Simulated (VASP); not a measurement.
# Cs3AlF6 (P1) in VASP: a series of runs

Runs on Cs3AlF6. Level: PBE. Tasks: single point.

All numbers are computed with VASP 6.6.1; they aren't measurements. Logs are shortened: lines on timing, memory, paths and dates and some standing lists are left out, and cuts for length are marked.

### Step 1. The crystal as given

The typed cell holds 10 atoms: a = 6.514 Å, b = 6.608 Å, c = 6.438 Å, α = 58.80°, β = 60.80°, γ = 60.53°.

The cell was built by a generator and needn't be a form met in nature.

### Step 2. Single point, PBE

INCAR

```
  PREC = Accurate
  ENCUT = 520
  EDIFF = 1E-6
  ISMEAR = -1
  SIGMA = 0.05
  LREAL = False
  LASPH = True
  NELM = 100
  ALGO = Fast
  ISIF = 2
  LWAVE = False
  LCHARG = False
  GGA = PE
  NBANDS = 47
```

KPOINTS

```
Automatic mesh
0
Gamma
  3 3 3
```

POSCAR

```
Cs3AlF6
1.0
   -0.0430590000      4.5663020000      4.6449740000
    4.7192650000     -0.0241220000      4.6260370000
    4.6376510000      4.4657510000      0.0574920000
Cs Al F
3 1 6
Direct
    0.7425434898      0.7514085782      0.7524509663
    0.2571511652      0.2279163656      0.2446598385
    0.0032493676      0.9932356917      0.0085005271
    0.5113478228      0.4972459288      0.4877477451
    0.3039513354      0.6916201086      0.6903001689
    0.7040772138      0.2834380788      0.7192236880
    0.6875311580      0.2972745953      0.3250951421
    0.2915441273      0.7067758097      0.3094528366
    0.6892935189      0.6993733098      0.3051332036
    0.2967101400      0.2991021445      0.6955841998
```

Potentials or basis: VASP PAW PBE potentials, release 64 (Cs_sv, Al, F).

Run with:

```console
$ cat potpaw_PBE.64/Cs_sv/POTCAR potpaw_PBE.64/Al/POTCAR potpaw_PBE.64/F/POTCAR > POTCAR
$ mpirun -np 1 vasp_std > vasp.out
```

OUTCAR:

```text
PREC = Accurate
   ENCUT = 520
   EDIFF = 1E-6
   ISMEAR = -1
   LREAL = False
   LASPH = True
   NELM = 100
   ISIF = 2
   GGA = PE

 ion  position               nearest neighbor table
   1  0.743  0.751  0.752-
   2  0.257  0.228  0.245-
   3  0.003  0.993  0.009-
   4  0.511  0.497  0.488-   7 1.71   9 1.75   8 1.81   5 1.87  10 1.90   6 1.92
   5  0.304  0.692  0.690-   4 1.87
   6  0.704  0.283  0.719-   4 1.92
   7  0.688  0.297  0.325-   4 1.71
   8  0.292  0.707  0.309-   4 1.81
   9  0.689  0.699  0.305-   4 1.75
  10  0.297  0.299  0.696-   4 1.90

  LATTYP: Found a triclinic cell.
 ALAT       =     6.5137356020
 B/A-ratio  =     2.4511211456
 C/A-ratio  =     1.0062895768
 COS(alpha) =     0.0009998123
 COS(beta)  =     0.5145593971
 COS(gamma) =     0.8083091387

  Lattice vectors:

 A1 = (   0.0430590000,  -4.5663020000,  -4.6449740000)
 A2 = (  -9.3138570000,  -9.0079310000,  -9.3285030000)
 A3 = (   4.6807100000,  -0.1005510000,  -4.5874820000)

Analysis of symmetry for initial positions (statically):
=====================================================================
 Subroutine PRICEL returns:
 Original cell was already a primitive cell.

 Routine SETGRP: Setting up the symmetry group for a
 triclinic supercell.

 Subroutine GETGRP returns: Found  1 space group operations
 (whereof  1 operations were pure point group operations)
 out of a pool of  2 trial point group operations.

The static configuration has the point symmetry C_1 .

Analysis of symmetry for dynamics (positions and initial velocities):
=====================================================================
 Subroutine PRICEL returns:
 Original cell was already a primitive cell.

 Routine SETGRP: Setting up the symmetry group for a
 triclinic supercell.

 Subroutine GETGRP returns: Found  1 space group operations
 (whereof  1 operations were pure point group operations)
 out of a pool of  2 trial point group operations.

The dynamic configuration has the point symmetry C_1 .

 Subroutine INISYM returns: Found  1 space group operations
 (whereof  1 operations are pure point group operations),
 and found     1 'primitive' translations

----------------------------------------------------------------------------------------

                                     Primitive cell

  volume of cell :     196.0286

  direct lattice vectors                    reciprocal lattice vectors
    -0.043059000  4.566302000  4.644974000    -0.105393369  0.108058842  0.108080812
     4.719265000 -0.024122000  4.626037000     0.104478479 -0.109903566  0.109010645
     4.637651000  4.465751000  0.057492000     0.108330756  0.112840953 -0.109925536

  length of vectors
     6.513735602  6.608499250  6.438481507     0.185650040  0.186756170  0.191186445

  position of ions in fractional coordinates (direct lattice)
     0.742543490  0.751408578  0.752450966
     0.257151165  0.227916366  0.244659838
     0.003249368  0.993235692  0.008500527
     0.511347823  0.497245929  0.487747745
     0.303951335  0.691620109  0.690300169
     0.704077214  0.283438079  0.719223688
     0.687531158  0.297274595  0.325095142
     0.291544127  0.706775810  0.309452837
     0.689293519  0.699373310  0.305133204
     0.296710140  0.299102144  0.695584200

  ion indices of the primitive-cell ions
   primitive index   ion index
                 1           1
                 2           2
                 3           3
                 4           4
                 5           5
                 6           6
                 7           7
                 8           8
                 9           9
                10          10

----------------------------------------------------------------------------------------

 KPOINTS: Automatic mesh

Automatic generation of k-mesh.
 Grid dimensions read from file:
 generate k-points for:    3    3    3

 Generating k-lattice:

  Cartesian coordinates                     Fractional coordinates (reciprocal lattice)
    -0.035131123  0.036019614  0.036026937     0.333333333 -0.000000000 -0.000000000
     0.034826160 -0.036634522  0.036336882     0.000000000  0.333333333 -0.000000000
     0.036110252  0.037613651 -0.036641845     0.000000000  0.000000000  0.333333333

  Length of vectors
     0.061883347  0.062252057  0.063728815

  Shift w.r.t. Gamma in fractional coordinates (k-lattice)
     0.000000000  0.000000000  0.000000000

 Subroutine IBZKPT returns following result:
 ===========================================

 Found     14 irreducible k-points:

 Following reciprocal coordinates:
            Coordinates               Weight
  0.000000  0.000000  0.000000      1.000000
  0.333333 -0.000000  0.000000      2.000000
 -0.000000  0.333333 -0.000000      2.000000
  0.333333  0.333333 -0.000000      2.000000
 -0.333333  0.333333 -0.000000      2.000000
 -0.000000  0.000000  0.333333      2.000000
  0.333333 -0.000000  0.333333      2.000000
 -0.333333  0.000000  0.333333      2.000000
 -0.000000  0.333333  0.333333      2.000000
  0.333333  0.333333  0.333333      2.000000
 -0.333333  0.333333  0.333333      2.000000
 -0.000000 -0.333333  0.333333      2.000000
  0.333333 -0.333333  0.333333      2.000000
 -0.333333 -0.333333  0.333333      2.000000
   k-points           NKPTS =     14   k-points in BZ     NKDIM =     14   number of bands    NBANDS=     47
   number of dos      NEDOS =    301   number of ions     NIONS =     10
   total plane-waves  NPLWV = 115200
   dimension x,y,z NGX =    48 NGY =   50 NGZ =   48
   dimension x,y,z NGXF=    96 NGYF=  100 NGZF=   96
   ions per type =               3   1   6
   NGX,Y,Z   is equivalent  to a cutoff of  12.25, 12.58, 12.39 a.u.
   NGXF,Y,Z  is equivalent  to a cutoff of  24.50, 25.16, 24.79 a.u.
 SYSTEM =  unknown system
   PREC   = accura    normal or accurate (medium, high low for compatibility)
   ISTART =      0    job   : 0-new  1-cont  2-samecut
   ICHARG =      2    charge: 1-file 2-atom 10-const
   ISPIN  =      1    spin polarized calculation?
   LNONCOLLINEAR =      F non collinear calculations
   LSORBIT =      F    spin-orbit coupling
   LASPH  =      T    aspherical Exc in radial PAW
   ENCUT  =  520.0 eV  38.22 Ry    6.18 a.u.  12.11 12.29 11.97*2*pi/ulx,y,z
   NELM   =    100;   NELMIN=  2; NELMDL= -5     # of ELM steps
   EDIFF  = 0.1E-05   stopping-criterion for ELM
   LREAL  =      F    real-space projection
   EDIFFG = 0.1E-04   stopping-criterion for IOM
   NSW    =      0    number of steps for IOM
   IBRION =     -1    ionic relax: 0-MD 1-quasi-New 2-CG
   NFREE  =      0    steps in history (QN), initial steepest desc. (CG)
   ISIF   =      2    stress and relaxation
   ISYM   =      2    0-nonsym 1-usesym 2-fastsym
   POTIM  = 0.5000    time-step for ionic-motion
   TEBEG  =    0.0;   TEEND  =   0.0 temperature during run
   PSTRESS=    0.0 pullay stress
   NELECT =      72.0000    total number of electrons
   NUPDOWN=      -1.0000    fix difference up-down
   EMIN   =  10.00;   EMAX   =-10.00  energy-range for DOS
   EFERMI =   0.00;   METHOD = LEGACY
   ISMEAR =    -1;   SIGMA  =   0.05  broadening in eV -4-tet -1-fermi 0-gaus
   EFERMI_NEDOS =   21; number of points for ismear=-14 and -15
   IALGO  =     68    algorithm
   IMIX   =      4    mixing-type and parameters
     AMIX     =   0.40;   BMIX     =  1.00
     AMIX_MAG =   1.60;   BMIX_MAG =  1.00
  volume/ion in A,a.u.               =      19.60       132.29
  Fermi-wavevector in a.u.,A,eV,Ry     =   1.172409  2.215532 18.701794  1.374543
  Thomas-Fermi vector in A             =   2.308838
   LORBIT       =      0    0 simple, 1 ext, 2 COOP (PROOUT), +10 PAW based schemes
   GGA     = PE    functional components
   LHFCALC =     F    Hartree Fock is set to
   AEXX    =    0.0000 exact exchange contribution
   IVDW    =     0    specifies the selected vdW correction
   LEPSILON=     F    determine dielectric tensor
   LRPA    =     F    only Hartree local field effects (RPA)
 non-spin polarized calculation
 RMM-DIIS sequential band-by-band and
  energy-cutoff  :      520.00
  volume of cell :      196.03
 maximum number of plane-waves:      5292
   NGX = 25   NGY = 25   NGZ = 23

 number of electron      71.9999999 magnetization

 Free energy of the ion-electron system (eV)
  ---------------------------------------------------
  ext. energy  EPLUGINS =         0.00000000
  ---------------------------------------------------
  free energy    TOTEN  =       -48.02620894 eV

  energy without entropy =      -48.02620894  energy(sigma->0) =      -48.02620894

 E-fermi :   0.2270     XC(G=0):  -8.8951

 val. band max:       -1.0170762579   @ k =   0.0000   0.0000   0.0000
 cond. band min:       5.3986883281   @ k =   0.0000   0.0000   0.0000
 fundamental gap:      6.4157645859
 Fermi energy:         0.2270459518

 k-point     1 :       0.0000    0.0000    0.0000
  band No.  band energies     occupation
      1     -21.8511      2.00000
      2     -21.3601      2.00000
      3     -21.0067      2.00000
      4     -20.7106      2.00000
      5     -20.4255      2.00000
      6     -20.3455      2.00000
[... 39 lines left out ...]
     46      10.1662      0.00000
     47      11.7191      0.00000

 k-point     2 :       0.3333   -0.0000    0.0000
  band No.  band energies     occupation
      1     -21.8229      2.00000
      2     -21.3572      2.00000
      3     -21.0390      2.00000
      4     -20.6977      2.00000
      5     -20.4476      2.00000
      6     -20.3475      2.00000
[... 592 lines left out ...]
 k-point    14 :      -0.3333   -0.3333    0.3333
  band No.  band energies     occupation
      1     -21.8037      2.00000
      2     -21.3659      2.00000
      3     -21.0037      2.00000
      4     -20.7348      2.00000
      5     -20.4458      2.00000
      6     -20.3692      2.00000
[... 39 lines left out ...]
     46       8.9794      0.00000
     47       9.2721      0.00000

------------------------ aborting loop because EDIFF is reached ----------------------------------------

  FORCE on cell =-STRESS in cart. coord.  units (eV):
  Direction    XX          YY          ZZ          XY          YZ          ZX
  --------------------------------------------------------------------------------------
  -------------------------------------------------------------------------------------
  Total        4.0721705      4.2704640      3.8717795      1.3915253     -0.0491640     -0.4780229
  in kB       33.2825860     34.9032744     31.6447542     11.3731884     -0.4018259     -3.9069679
  external PRESSURE =      33.2768715 kB  Pullay stress =       0.0000000 kB

 VOLUME and BASIS-vectors are now :
 -----------------------------------------------------------------------------
  energy-cutoff  :      520.00
  volume of cell :      196.03
      direct lattice vectors                 reciprocal lattice vectors
    -0.043059000  4.566302000  4.644974000    -0.105393369  0.108058842  0.108080812
     4.719265000 -0.024122000  4.626037000     0.104478479 -0.109903566  0.109010645
     4.637651000  4.465751000  0.057492000     0.108330756  0.112840953 -0.109925536

 POSITION                                       TOTAL-FORCE (eV/Angst)
 -----------------------------------------------------------------------------------
      7.00373      6.73281      6.96840        -0.069272      0.054053      0.013021
      2.19917      2.26132      2.26288         0.120981      0.009883      0.109971
      4.72663      0.02884      4.61033        -0.158187     -0.081645     -0.000876
      4.58662      4.50113      4.70352         2.206721      0.485705     -1.641722
      6.45222      4.45396      4.65099         0.325685      0.476412     -0.032402
      4.64281      6.42007      4.62297         0.096891     -0.900369      0.090625
      2.88099      4.58410      4.58746        -1.684668     -0.199667      0.285152
      4.75804      2.69617      4.64158        -0.588210     -0.172162      0.157515
      4.68595      4.49330      6.45462        -0.293442      0.133631      0.818163
      4.62464      4.45396      2.80186         0.043502      0.194158      0.200554
 -----------------------------------------------------------------------------------
    total drift:                               -0.000287     -0.000289      0.000920

  FREE ENERGIE OF THE ION-ELECTRON SYSTEM (eV)
  ---------------------------------------------------
  free  energy   TOTEN  =       -48.0262089375 eV

  energy  without entropy=      -48.0262089374  energy(sigma->0) =      -48.02620894
```

It took 2.4 min on 1 thread of Intel Xeon Platinum 8488C (Sapphire Rapids), shared host; peak memory 0.38 GiB.

What came out:

- Free energy: -48.0262 eV
- Pressure: 3.3 GPa
- Largest force: 2.793 eV/Å
- Band gap on the k mesh: 6.42 eV, direct

Forces in eV/Å, atoms in the order of the input:
```
Cs  -0.069  0.054  0.013
Cs   0.121  0.010  0.110
Cs  -0.158 -0.082 -0.001
Al   2.207  0.486 -1.642
F    0.326  0.476 -0.032
F    0.097 -0.900  0.091
F   -1.685 -0.200  0.285
F   -0.588 -0.172  0.158
F   -0.293  0.134  0.818
F    0.044  0.194  0.201
```

Levels at points of the mesh, in eV from the valence-band top:
```csv
k point,band 32,band 33,band 34,band 35,band 36,band 37,band 38,band 39,band 40,band 41
"(0.00, 0.00, 0.00)",-0.51,-0.46,-0.09,-0.03,0.00,6.42,7.38,7.42,8.47,8.68
```

Caveat: spin-orbit coupling is left out, which moves the levels of the heavy elements; forces of over 1 eV/Å show positions far from the minimum, so gaps and moduli don't describe the material at rest.

### Step 3. Single point, PBE

INCAR

```
PREC = Accurate
ENCUT = 520
EDIFF = 1E-6
ISMEAR = -1
SIGMA = 0.05
LREAL = F
LASPH = T
NELM = 100
ALGO = Fast
ISIF = 2
LWAVE = F
LCHARG = F
GGA = PE
NBANDS = 47
```

KPOINTS

```
regular mesh
0
Gamma
  3 3 3
```

POSCAR

```
Cs3AlF6
1.0
   -0.0430590000      4.5663020000      4.6449740000
    4.7192650000     -0.0241220000      4.6260370000
    4.6376510000      4.4657510000      0.0574920000
Cs Al F
3 1 6
Direct
    0.7397236879      0.7525241488      0.7555337573
    0.2604165465      0.2295412634      0.2409297780
    0.0030756745      0.9939447231      0.0088622218
    0.4994589303      0.5010826938      0.4985071501
    0.3090487337      0.6872020648      0.6955313535
    0.7019882050      0.2799888722      0.7239469346
    0.6938462989      0.2853373097      0.3182360961
    0.2890242175      0.7049576627      0.3045779145
    0.6824007240      0.6993986270      0.3028326261
    0.3010255764      0.2954081001      0.6910739409
```

Potentials or basis: VASP PAW PBE potentials, release 64 (Cs_sv, Al, F).

Run with:

```console
$ cat potpaw_PBE.64/Cs_sv/POTCAR potpaw_PBE.64/Al/POTCAR potpaw_PBE.64/F/POTCAR > POTCAR
$ mpirun -np 1 vasp_std > vasp.out
```

Wall time 2 min (1 thread of Intel Xeon Platinum 8488C (Sapphire Rapids), shared host); peak memory 0.38 GiB.

It converged, with:

```yaml
Free_energy: -48.1470 eV
Pressure: 2.6 GPa
Largest_force: 1.488 eV/Å
Band_gap_on_the_k_mesh: 6.60 eV, indirect (least direct gap 6.60 eV)
```

Forces on the atoms (eV/Å):
```
Cs  -0.058  0.044  0.007
Cs   0.175  0.023  0.062
Cs  -0.164 -0.162 -0.070
Al  -0.430  0.498 -1.335
F    0.532  0.235 -0.165
F    0.069 -1.142  0.111
F    0.267 -0.202  0.392
F   -0.335  0.344  0.064
F   -0.293  0.204  0.752
F    0.235  0.158  0.183
```

Stress tensor (GPa, compression positive):
```
 1.60  0.85 -0.91
 0.85  3.09  0.12
-0.91  0.12  3.00
```

Levels at points of the mesh, in eV from the valence-band top:
| k point | band 34 | band 35 | band 36 | band 37 | band 38 | band 39 |
| --- | --- | --- | --- | --- | --- | --- |
| (0.00, 0.00, 0.00) | -0.04 | -0.02 | -0.01 | 6.60 | 7.58 | 7.62 |

Caveat: spin-orbit coupling is left out, which moves the levels of the heavy elements; forces of over 1 eV/Å show positions far from the minimum, so gaps and moduli don't describe the material at rest.

(Continued in part 2 of 2.)
